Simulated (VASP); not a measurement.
Calculation: SCAN meta-GGA, VASP's PBE PAW potentials (set 64) (plane waves; VASP).

Input for VASP

**INCAR**
```
SYSTEM = TlBr
PREC = Accurate
ENCUT = 520
EDIFF = 1E-7
NELM = 100
ALGO = Normal
LREAL = .FALSE.
LASPH = .TRUE.
ISMEAR = 0
SIGMA = 0.05
METAGGA = SCAN
LMIXTAU = .TRUE.
LMAXMIX = 4
LWAVE = .FALSE.
LCHARG = .FALSE.
ISIF = 2
```

### POSCAR
```
TlBr
1
    4.0564898624     0.0000000000     0.0000000000
    0.0000000000     4.0564898624     0.0000000000
    0.0000000000     0.0000000000     4.0564898624
Tl Br
1 1
Direct
  0.0000000000   0.0000000000   0.0000000000
  0.5000000000   0.5000000000   0.5000000000
```

### KPOINTS
```
Regular mesh
0
gamma
  7 7 7
0 0 0
```

POTCAR, in this order: Tl_d Br (PBE.64 set). Program: vasp_std.

Output of the run:

OSZICAR:
```
       N       E                     dE             d eps       ncg     rms          rms(c)
DAV:   1     0.134451621802E+02    0.13445E+02   -0.99790E+03   568   0.126E+03
DAV:   2    -0.942778856739E+02   -0.10772E+03   -0.10476E+03   698   0.254E+02
DAV:   3    -0.988160539294E+02   -0.45382E+01   -0.45302E+01   620   0.481E+01
DAV:   4    -0.988414973214E+02   -0.25443E-01   -0.25442E-01   656   0.432E+00
DAV:   5    -0.988417389913E+02   -0.24167E-03   -0.24167E-03   638   0.404E-01    0.247E+00
DAV:   6    -0.937776549293E+02    0.50641E+01   -0.30325E+00   560   0.173E+01    0.287E+00
DAV:   7    -0.934002476816E+02    0.37741E+00   -0.27875E-01   560   0.550E+00    0.129E+00
DAV:   8    -0.934455449259E+02   -0.45297E-01   -0.47610E-01   584   0.572E+00    0.608E-01
DAV:   9    -0.934340394169E+02    0.11506E-01   -0.24080E-01   560   0.509E+00    0.352E-01
DAV:  10    -0.934631962215E+02   -0.29157E-01   -0.58731E-02   560   0.250E+00    0.121E-01
DAV:  11    -0.934625834774E+02    0.61274E-03   -0.23938E-02   560   0.209E+00    0.111E-01
DAV:  12    -0.934602717482E+02    0.23117E-02   -0.43779E-04   614   0.250E-01    0.106E-01
DAV:  13    -0.934557021482E+02    0.45696E-02   -0.13081E-03   560   0.354E-01    0.946E-02
DAV:  14    -0.934451256932E+02    0.10576E-01   -0.30557E-03   560   0.735E-01    0.126E-01
DAV:  15    -0.934687968842E+02   -0.23671E-01   -0.32407E-02   560   0.234E+00    0.253E-01
DAV:  16    -0.934692589930E+02   -0.46211E-03   -0.71916E-04   572   0.254E-01    0.205E-01
DAV:  17    -0.934692076297E+02    0.51363E-04   -0.32068E-04   566   0.200E-01    0.841E-02
DAV:  18    -0.934691985863E+02    0.90433E-05   -0.78786E-05   584   0.691E-02    0.127E-02
DAV:  19    -0.934691954194E+02    0.31670E-05   -0.76870E-06   614   0.250E-02    0.181E-02
DAV:  20    -0.934692093203E+02   -0.13901E-04   -0.41089E-06   572   0.248E-02    0.220E-02
DAV:  21    -0.934692191874E+02   -0.98670E-05   -0.15565E-05   572   0.501E-02    0.115E-02
DAV:  22    -0.934692224860E+02   -0.32986E-05   -0.30448E-06   572   0.215E-02    0.580E-03
DAV:  23    -0.934692232553E+02   -0.76932E-06   -0.88341E-07   566   0.120E-02    0.141E-03
DAV:  24    -0.934692234156E+02   -0.16029E-06   -0.35910E-08   418   0.238E-03    0.639E-04
DAV:  25    -0.934692234643E+02   -0.48666E-07   -0.18182E-08   298   0.142E-03
   1 F= -.93469223E+02 E0= -.93469223E+02  d E =-.461830E-13
```

**OUTCAR**
```
------------------------ aborting loop because EDIFF is reached ----------------------------------------
  FORCE on cell =-STRESS in cart. coord.  units (eV):
  Direction    XX          YY          ZZ          XY          YZ          ZX
  --------------------------------------------------------------------------------------
  Total       -0.5458668     -0.5458668     -0.5458668      0.0000000      0.0000000      0.0000000
  in kB      -13.1022560    -13.1022560    -13.1022560      0.0000000      0.0000000      0.0000000
  external PRESSURE =     -13.1022560 kB  Pullay stress =       0.0000000 kB
  volume of cell :       66.75
      direct lattice vectors                 reciprocal lattice vectors
     4.056489862  0.000000000  0.000000000     0.246518550  0.000000000  0.000000000
     0.000000000  4.056489862  0.000000000     0.000000000  0.246518550  0.000000000
     0.000000000  0.000000000  4.056489862     0.000000000  0.000000000  0.246518550
 POSITION                                       TOTAL-FORCE (eV/Angst)
 -----------------------------------------------------------------------------------
      0.00000      0.00000      0.00000         0.000000      0.000000      0.000000
      2.02824      2.02824      2.02824         0.000000      0.000000      0.000000
 -----------------------------------------------------------------------------------
    total drift:                               -0.000000     -0.000000     -0.000000
  FREE ENERGIE OF THE ION-ELECTRON SYSTEM (eV)
  ---------------------------------------------------
  free  energy   TOTEN  =       -93.4692234643 eV

  energy  without entropy=      -93.4692234643  energy(sigma->0) =      -93.46922346
```
(Selected blocks of OUTCAR.)

### OUTCAR
```
 val. band max:        1.2350561918   @ k =   0.4286   0.0000   0.0000

 cond. band min:       3.9607255804   @ k =   0.4286   0.0000   0.0000


 Fermi energy:         1.4753273761

 k-point     1 :       0.0000    0.0000    0.0000
  band No.  band energies     occupation
      1     -12.5208      2.00000
      2      -8.8352      2.00000
      3      -8.8352      2.00000
      4      -8.6882      2.00000
      5      -8.6882      2.00000
      6      -8.6882      2.00000
      7      -3.2393      2.00000
      8       0.3232      2.00000
      9       0.3232      2.00000
     10       0.3232      2.00000
     11       8.6735      0.00000
     12       8.6735      0.00000
     13       8.6735      0.00000
     14       9.2050      0.00000

 k-point     2 :       0.1429    0.0000    0.0000
  band No.  band energies     occupation
      1     -12.4848      2.00000
      2      -8.8337      2.00000
      3      -8.8135      2.00000
      4      -8.6975      2.00000
      5      -8.6975      2.00000
      6      -8.6874      2.00000
      7      -3.3744      2.00000
      8       0.4000      2.00000
      9       0.4000      2.00000
     10       0.4101      2.00000
     11       7.1842      0.00000
     12       8.4446      0.00000
     13       8.4446      0.00000
     14       9.3368      0.00000

 k-point     3 :       0.2857    0.0000    0.0000
  band No.  band energies     occupation
      1     -12.4014      2.00000
      2      -8.8303      2.00000
      3      -8.7657      2.00000
      4      -8.7183      2.00000
      5      -8.7183      2.00000
      6      -8.6855      2.00000
      7      -3.6792      2.00000
      8       0.5830      2.00000
      9       0.5830      2.00000
     10       0.7352      2.00000
     11       5.3252      0.00000
     12       7.9275      0.00000
     13       7.9275      0.00000
     14       9.7089      0.00000

 k-point     4 :       0.4286    0.0000    0.0000
  band No.  band energies     occupation
...
```

Unless said otherwise, spin-orbit coupling is left out, though it shifts the bands of the heavy elements here.

The compound is TlBr in the CsCl type structure. This cell is one point of a volume scan, at 1.06 of the reference volume.
